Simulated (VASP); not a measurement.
# ScAlN2 (P-4m2) in VASP: phonons with PBE

Aim: the phonons of ScAlN2 with PBE.

All numbers are computed with VASP 6.6.1; they aren't measurements. Logs are shortened: lines on timing, memory, paths and dates and some standing lists are left out, and cuts for length are marked.

## Step 1: Starting point

The structure is tetragonal, space group P-4m2 (No. 115). The conventional cell has a = 3.278 Å, b = 3.278 Å, c = 4.679 Å, α = 90.00°, β = 90.00°, γ = 90.00°. Around Al (site symmetry -4m2) lie 4 N at 1.95 Å. Sc (site symmetry -4m2) has 4 N at 2.09 Å as nearest neighbours. N (site symmetry 2mm) has 2 Al at 1.95 Å and 2 Sc at 2.09 Å as nearest neighbours.

The cell was built by a generator and needn't be a form met in nature.

## Step 2: Phonons, PBE

Contents of INCAR:

```
SYSTEM = ScAlN2
PREC = Accurate ; ENCUT = 520
EDIFF = 1E-8 ; ISMEAR = 0
SIGMA = 0.01 ; LREAL = .FALSE.
LASPH = .TRUE. ; NELM = 60
ALGO = Normal ; ISIF = 2
LWAVE = .FALSE. ; LCHARG = .TRUE.
GGA = PE ; NBANDS = 20
IBRION = 8 ; NSW = 1
LEPSILON = .TRUE.
```

Contents of KPOINTS:

```
Automatic mesh
0
G
  8 8 6
  0 0 0
```

Contents of POSCAR:

```
ScAlN2
1.0
    3.2778237099      0.0000000000      0.0000000000
    0.0000000000      3.2778237099      0.0000000000
    0.0000000000      0.0000000000      4.6793531462
Al Sc N
1 1 2
Direct
    0.0000000000      0.0000000000      0.0000000000
    0.5000000000      0.5000000000      0.5000000000
    0.0000000000      0.5000000000      0.2244967974
    0.5000000000      0.0000000000      0.7755032026
```

Potentials or basis: VASP PAW PBE potentials, release 64 (Al, Sc_sv, N).

On the command line:

```bash
$ cat potpaw_PBE.64/Al/POTCAR potpaw_PBE.64/Sc_sv/POTCAR potpaw_PBE.64/N/POTCAR > POTCAR
$ mpirun -np 1 vasp_std > vasp.out
```

OUTCAR:

```text
SYSTEM = ScAlN2
   PREC = Accurate
   ENCUT = 520
   EDIFF = 1E-8
   ISMEAR = 0
   LREAL = .FALSE.
   LASPH = .TRUE.
   NELM = 60
   ISIF = 2
   GGA = PE
   IBRION = 8
   NSW = 1
   LEPSILON = .TRUE.

 ion  position               nearest neighbor table
   1  0.000  0.000  0.000-   3 1.95   4 1.95   3 1.95   4 1.95   2 3.29   2 3.29   2 3.29   2 3.29
                             2 3.29   2 3.29   2 3.29   2 3.29
   2  0.500  0.500  0.500-   3 2.09   4 2.09   4 2.09   3 2.09   1 3.29   1 3.29   1 3.29   1 3.29
                             1 3.29   1 3.29   1 3.29   1 3.29
   3  0.000  0.500  0.224-   1 1.95   1 1.95   2 2.09   2 2.09
   4  0.500  0.000  0.776-   1 1.95   1 1.95   2 2.09   2 2.09

  LATTYP: Found a simple tetragonal cell.
 ALAT       =     3.2778237099
 C/A-ratio  =     1.4275792600

  Lattice vectors:

 A1 = (   3.2778237099,   0.0000000000,   0.0000000000)
 A2 = (   0.0000000000,   3.2778237099,   0.0000000000)
 A3 = (   0.0000000000,   0.0000000000,   4.6793531462)

Analysis of symmetry for initial positions (statically):
=====================================================================
 Subroutine PRICEL returns:
 Original cell was already a primitive cell.

 Routine SETGRP: Setting up the symmetry group for a
 simple tetragonal supercell.

 Subroutine GETGRP returns: Found  8 space group operations
 (whereof  8 operations were pure point group operations)
 out of a pool of 16 trial point group operations.

The static configuration has the point symmetry D_2d.

Analysis of symmetry for dynamics (positions and initial velocities):
=====================================================================
 Subroutine PRICEL returns:
 Original cell was already a primitive cell.

 Routine SETGRP: Setting up the symmetry group for a
 simple tetragonal supercell.

 Subroutine GETGRP returns: Found  8 space group operations
[... 830 lines left out ...]
 ion    1
    1     2.65193     0.00000     0.00000
    2     0.00000     2.65193     0.00000
    3     0.00000     0.00000     2.93197
 ion    2
    1     2.89312     0.00000     0.00000
    2     0.00000     2.89312    -0.00000
    3     0.00000     0.00000     2.90044
 ion    3
    1    -2.98496     0.00000     0.00000
    2     0.00000    -2.56010     0.00000
    3     0.00000     0.00000    -2.91621
 ion    4
    1    -2.56010     0.00000     0.00000
    2     0.00000    -2.98496    -0.00000
    3     0.00000     0.00000    -2.91621

 INTERNAL STRAIN TENSOR FOR ION    4 for displacements in x,y,z  (eV/Angst):
          X           Y           Z          XY          YZ          ZX
  --------------------------------------------------------------------------------
  x     0.00000     0.00000     0.00000     0.00000     0.00000    11.67172
  y     0.00000     0.00000     0.00000     0.00000    -4.61394     0.00000
  z     5.02342    -7.66299    -4.31057     0.00000     0.00000     0.00000

 SECOND DERIVATIVES (NOT SYMMETRIZED)
 ------------------------------------
               1X          1Y          1Z          2X          2Y          2Z          3X          3Y          3Z          4X          4Y          4Z
  1X   -11.711208    0.000000    0.000000    1.636512    0.000000    0.000000    2.352758    0.000000    0.000000    7.721938    0.000000    0.000000
  1Y     0.000000  -11.711208    0.000000    0.000000    1.636512    0.000000    0.000000    7.721938    0.000000    0.000000    2.352758    0.000000
  1Z     0.000000    0.000000  -17.841754    0.000000    0.000000    8.156679    0.000000    0.000000    4.842538    0.000000    0.000000    4.842538
  2X     1.633977    0.000000    0.000000  -12.831094    0.000000    0.000000    9.231920    0.000000    0.000000    1.965198    0.000000    0.000000
  2Y     0.000000    1.633977    0.000000    0.000000  -12.831094    0.000000    0.000000    1.965198    0.000000    0.000000    9.231920    0.000000
  2Z     0.000000    0.000000    8.155064    0.000000    0.000000  -20.217214    0.000000    0.000000    6.031075    0.000000    0.000000    6.031075
  3X     2.355890    0.000000    0.000000    9.243688    0.000000    0.000000  -12.469977    0.000000    0.000000    0.870399    0.000000    0.000000
  3Y     0.000000    7.725005    0.000000    0.000000    1.972404    0.000000    0.000000  -10.565225    0.000000    0.000000    0.867816    0.000000
  3Z     0.000000    0.000000    4.845017    0.000000    0.000000    6.029049    0.000000    0.000000  -16.140076    0.000000    0.000000    5.266011
  4X     7.725005    0.000000    0.000000    1.972404    0.000000    0.000000    0.867816    0.000000    0.000000  -10.565225    0.000000    0.000000
  4Y     0.000000    2.355890    0.000000    0.000000    9.243688    0.000000    0.000000    0.870399    0.000000    0.000000  -12.469977    0.000000
  4Z     0.000000    0.000000    4.845017    0.000000    0.000000    6.029049    0.000000    0.000000    5.266011    0.000000    0.000000  -16.140076

 Eigenvectors and eigenvalues of the dynamical matrix
 ----------------------------------------------------

   1 f  =   19.330355 THz   121.456206 2PiTHz  644.791254 cm-1    79.943891 meV
             X         Y         Z           dx          dy          dz
      0.000000  0.000000  0.000000     0.000000    0.000000    0.000000
      1.638912  1.638912  2.339677     0.000000    0.000000    0.000000
      0.000000  1.638912  1.050500    -0.000000   -0.000000   -0.707107
      1.638912  0.000000  3.628853    -0.000000   -0.000000    0.707107
[... 71 lines left out ...]
  12 f/i=    0.004920 THz     0.030911 2PiTHz    0.164103 cm-1     0.020346 meV
             X         Y         Z           dx          dy          dz
      0.000000  0.000000  0.000000     0.413002   -0.315122    0.000000
      1.638912  1.638912  2.339677     0.533427   -0.407006    0.000000
      0.000000  1.638912  1.050500     0.297427   -0.226939    0.000000
      1.638912  0.000000  3.628853     0.297429   -0.226938    0.000000

--------------------------------------------------------------------------------------------------------

 MACROSCOPIC STATIC DIELECTRIC TENSOR IONIC CONTRIBUTION
 ------------------------------------------------------
           5.200244     0.000000    -0.000000
           0.000000     5.200244    -0.000000
          -0.000000    -0.000000     5.659495
 ------------------------------------------------------

 ELASTIC MODULI CONTR FROM IONIC RELAXATION (kBar)
 Direction    XX          YY          ZZ          XY          YZ          ZX
 --------------------------------------------------------------------------------
 XX        -281.9862    271.6137    -16.9389      0.0000     -0.0000      0.0000
 YY         271.6137   -281.9862    -16.9389      0.0000      0.0000     -0.0000
 ZZ         -16.9389    -16.9389    -55.3243      0.0000      0.0000      0.0000
 XY           0.0000      0.0000      0.0000      0.0000      0.0000      0.0000
 YZ          -0.0000      0.0000      0.0000      0.0000   -594.9138      0.0000
 ZX           0.0000     -0.0000      0.0000      0.0000      0.0000   -542.0850
 --------------------------------------------------------------------------------

 PIEZOELECTRIC TENSOR IONIC CONTR  for field in x, y, z        (C/m^2)
          XX          YY          ZZ          XY          YZ          ZX
  --------------------------------------------------------------------------------
  x     0.00000    -0.00000     0.00000     0.00000     0.00000    -1.32175
  y     0.00000    -0.00000     0.00000     0.00000     1.33559    -0.00000
  z    -1.05618     1.05618    -0.00000     0.00000    -0.00000     0.00000
```

OSZICAR:

```text
N       E                     dE             d eps       ncg     rms          rms(c)
DAV:   1     0.243583996073E+03    0.24358E+03   -0.11829E+04  2432   0.119E+03
DAV:   2    -0.113728955453E+02   -0.25496E+03   -0.24697E+03  2484   0.378E+02
DAV:   3    -0.390636520453E+02   -0.27691E+02   -0.27041E+02  3512   0.118E+02
DAV:   4    -0.399241106670E+02   -0.86046E+00   -0.85828E+00  3568   0.224E+01
[... 301 lines left out ...]
RMM:  12    -0.246873883686E+00   -0.15921E-06   -0.13568E-09  7868   0.132E-04    0.170E-05
RMM:  13    -0.246873989404E+00   -0.10572E-06   -0.11899E-09  7583   0.652E-05    0.659E-06
RMM:  14    -0.246874003862E+00   -0.14458E-07   -0.15452E-09  8427   0.400E-05    0.235E-06
RMM:  15    -0.246874005556E+00   -0.16934E-08   -0.15654E-09  8006   0.324E-05    0.151E-06
 Linear response finished
```

Wall time 11 min (1 thread of Intel Xeon 6975P-C (Granite Rapids), shared host); peak memory 0.59 GiB.

What came out:

| Quantity | Value |
| --- | --- |
| Electronic dielectric tensor (diagonal) | 5.86, 5.86, 6.03 |
| Born charges (mean of the diagonal) | Al +2.75; Sc +2.90; N -2.82 e |
| Highest phonon frequency at Γ, LO-TO splitting left out | 645 cm⁻¹ |

Phonon frequencies in cm⁻¹ (negative: imaginary):
```tsv
q point	frequencies
(0.000, 0.000, 0.000)	0 0 0 270 270 462 524 524 544 544 548 645
```

Electronic dielectric tensor:
```
5.86 0.00 0.00
0.00 5.86 0.00
0.00 0.00 6.03
```

Born effective charge tensors (e):
atom 1, Al
```
2.65 0.00 0.00
0.00 2.65 0.00
0.00 0.00 2.93
```
atom 2, Sc
```
2.89 0.00 0.00
0.00 2.89 0.00
0.00 0.00 2.90
```
atom 3, N
```
-2.98  0.00  0.00
 0.00 -2.56  0.00
 0.00  0.00 -2.92
```
atom 4, N
```
-2.56  0.00  0.00
 0.00 -2.98  0.00
 0.00  0.00 -2.92
```
